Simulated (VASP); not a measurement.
Method: PBEsol GGA, VASP's PBE PAW potentials (set 64) (plane waves; VASP 6.6.1).

A VASP calculation is set up with these files.

**INCAR**
```
SIGMA  =  0.01   ! width (eV)
LMAXMIX  =  4   ! l cut-off of mixed one-centre charges
LASPH  =  .TRUE.   ! aspherical one-centre terms
ENCUT  =  520   ! plane-wave cut-off (eV)
LCALCPOL  =  .TRUE.
PREC  =  Accurate
EDIFF  =  1E-7   ! SCF stop (eV)
SYSTEM  =  AgNO3
LREAL  =  .FALSE.   ! projection in real space or not
DIPOL  =  0.123 0.137 0.151
ISIF  =  2
ISMEAR  =  0
LCHARG  =  .FALSE.
GGA  =  PS
LWAVE  =  .FALSE.
ALGO  =  Normal
NELM  =  100   ! most electronic steps
```

KPOINTS:
```
kpoints
0
G
6 6 6
```

POSCAR:
```
AgNO3
1
    2.5477508425     1.4709446444     5.6097110454
   -2.5477508425     1.4709446444     5.6097110454
    0.0000000000    -2.9418892888     5.6097110454
Ag N O
2 2 6
Direct
  0.9836429918   0.9836429918   0.9836429918
  0.4836429918   0.4836429918   0.4836429918
  0.2259226232   0.2259226232   0.2259226232
  0.7259226232   0.7259226232   0.7259226232
  0.7037662272   0.9846544370   0.4888767207
  0.4888767207   0.7037662272   0.9846544370
  0.9846544370   0.4888767207   0.7037662272
  0.9888767207   0.4846544370   0.2037662272
  0.4846544370   0.2037662272   0.9888767207
  0.2037662272   0.9888767207   0.4846544370
```

POTCAR, in this order: Ag N O (PBE.64 set). Program: vasp_std.

What VASP printed:

File OUTCAR:
```
 ion  position               nearest neighbor table
   1  0.984  0.984  0.984-   6 2.39   7 2.39   5 2.39   9 2.43   8 2.43  10 2.43
   2  0.484  0.484  0.484-  10 2.39   8 2.39   9 2.39   5 2.43   7 2.43   6 2.43
   3  0.226  0.226  0.226-   8 1.27   9 1.27  10 1.27
   4  0.726  0.726  0.726-   7 1.27   5 1.27   6 1.27
   5  0.704  0.985  0.489-   4 1.27   1 2.39   2 2.43
   6  0.489  0.704  0.985-   4 1.27   1 2.39   2 2.43
   7  0.985  0.489  0.704-   4 1.27   1 2.39   2 2.43
   8  0.989  0.485  0.204-   3 1.27   2 2.39   1 2.43
   9  0.485  0.204  0.989-   3 1.27   2 2.39   1 2.43
  10  0.204  0.989  0.485-   3 1.27   2 2.39   1 2.43
  LATTYP: Found a trigonal (rhomboedric) cell.
 ALAT       =     6.3343168941
 COS(alpha) =     0.6764478171
 Subroutine PRICEL returns:
 Original cell was already a primitive cell.
 Subroutine GETGRP returns: Found  6 space group operations
The static configuration has the point symmetry C_3 .
 The point group associated with its full space group is C_3v.
The dynamic configuration has the point symmetry C_3 .
 Subroutine INISYM returns: Found  6 space group operations
 Subroutine IBZKPT returns following result:
 Found     32 irreducible k-points:

 Following reciprocal coordinates:
...
```

File OSZICAR:
```
       N       E                     dE             d eps       ncg     rms          rms(c)
DAV:   1     0.535030996873E+03    0.53503E+03   -0.37266E+04  2560   0.164E+03
DAV:   2    -0.234499578487E+02   -0.55848E+03   -0.54509E+03  2976   0.388E+02
DAV:   3    -0.619633180668E+02   -0.38513E+02   -0.38110E+02  3016   0.111E+02
DAV:   4    -0.625887713872E+02   -0.62545E+00   -0.62377E+00  3152   0.145E+01
DAV:   5    -0.626048483766E+02   -0.16077E-01   -0.16073E-01  3152   0.213E+00    0.174E+01
DAV:   6    -0.581279831589E+02    0.44769E+01   -0.20503E+01  3128   0.275E+01    0.890E+00
DAV:   7    -0.580301944041E+02    0.97789E-01   -0.20194E+00  2896   0.887E+00    0.583E+00
DAV:   8    -0.579819809704E+02    0.48213E-01   -0.48686E-01  3184   0.423E+00    0.122E+00
DAV:   9    -0.579651199809E+02    0.16861E-01   -0.83748E-02  3176   0.215E+00    0.382E-01
DAV:  10    -0.579666109411E+02   -0.14910E-02   -0.11343E-02  3072   0.667E-01    0.105E-01
DAV:  11    -0.579666626063E+02   -0.51665E-04   -0.53318E-04  3088   0.141E-01    0.372E-02
DAV:  12    -0.579667055148E+02   -0.42908E-04   -0.76491E-05  3072   0.539E-02    0.128E-02
DAV:  13    -0.579667186379E+02   -0.13123E-04   -0.11416E-05  3080   0.207E-02    0.371E-03
DAV:  14    -0.579667195099E+02   -0.87198E-06   -0.10954E-06  3072   0.609E-03    0.160E-03
DAV:  15    -0.579667196542E+02   -0.14425E-06   -0.26157E-07  2568   0.277E-03    0.262E-04
DAV:  16    -0.579667196582E+02   -0.40109E-08   -0.26537E-08  2040   0.910E-04
   1 F= -.57966720E+02 E0= -.57966720E+02  d E =-.218332E-38
```

**OUTCAR**
```
------------------------ aborting loop because EDIFF is reached ----------------------------------------
  FORCE on cell =-STRESS in cart. coord.  units (eV):
  Direction    XX          YY          ZZ          XY          YZ          ZX
  --------------------------------------------------------------------------------------
  Total        0.3749755      0.3749755      0.0571855      0.0000000     -0.0000000      0.0000000
  in kB        4.7628673      4.7628674      0.7263597      0.0000000     -0.0000000      0.0000000
  external PRESSURE =       3.4173648 kB  Pullay stress =       0.0000000 kB
  volume of cell :      126.14
      direct lattice vectors                 reciprocal lattice vectors
     2.547750843  1.470944644  5.609711045     0.196251530  0.113305873  0.059420767
    -2.547750843  1.470944644  5.609711045    -0.196251530  0.113305873  0.059420767
     0.000000000 -2.941889289  5.609711045     0.000000000 -0.226611745  0.059420767
 POSITION                                       TOTAL-FORCE (eV/Angst)
 -----------------------------------------------------------------------------------
      0.00000      0.00000     16.55386        -0.000000      0.000000     -0.009241
      0.00000      0.00000      8.13929        -0.000000      0.000000     -0.009241
      0.00000      0.00000      3.80208        -0.000000      0.000000      0.016072
      0.00000      0.00000     12.21665        -0.000000      0.000000      0.016072
     -0.71563      1.04535     12.21401        -0.050721      0.070104     -0.002277
     -0.54748     -1.14243     12.21401        -0.035351     -0.078977     -0.002277
      1.26312      0.09708     12.21401         0.086072      0.008873     -0.002277
      1.28463      1.56803      9.40915        -0.086072      0.008873     -0.002277
      0.71563     -1.89654      9.40915         0.050721      0.070104     -0.002277
     -2.00027      0.32851      9.40915         0.035351     -0.078977     -0.002277
 -----------------------------------------------------------------------------------
    total drift:                                0.000000      0.000000     -0.000290
  FREE ENERGIE OF THE ION-ELECTRON SYSTEM (eV)
  ---------------------------------------------------
  free  energy   TOTEN  =       -57.9667196582 eV

  energy  without entropy=      -57.9667196582  energy(sigma->0) =      -57.96671966

            Ionic dipole moment: p[ion]=(     2.42546     4.20102    11.96452 ) |e| Angst

 Total electronic dipole moment: p[elc]=(    -0.00000     0.00000     8.26786 ) |e| Angst
```
(Selected blocks of OUTCAR.)

The structure comes from a computed database's AgNO3 entry (R3c); how it stands against other phases isn't given here. It was relaxed first, and its atoms were then moved a fraction 0.15 of the way towards a centrosymmetric arrangement, as one point on a path for the polarisation. So this isn't the relaxed structure, and forces remain on the atoms.
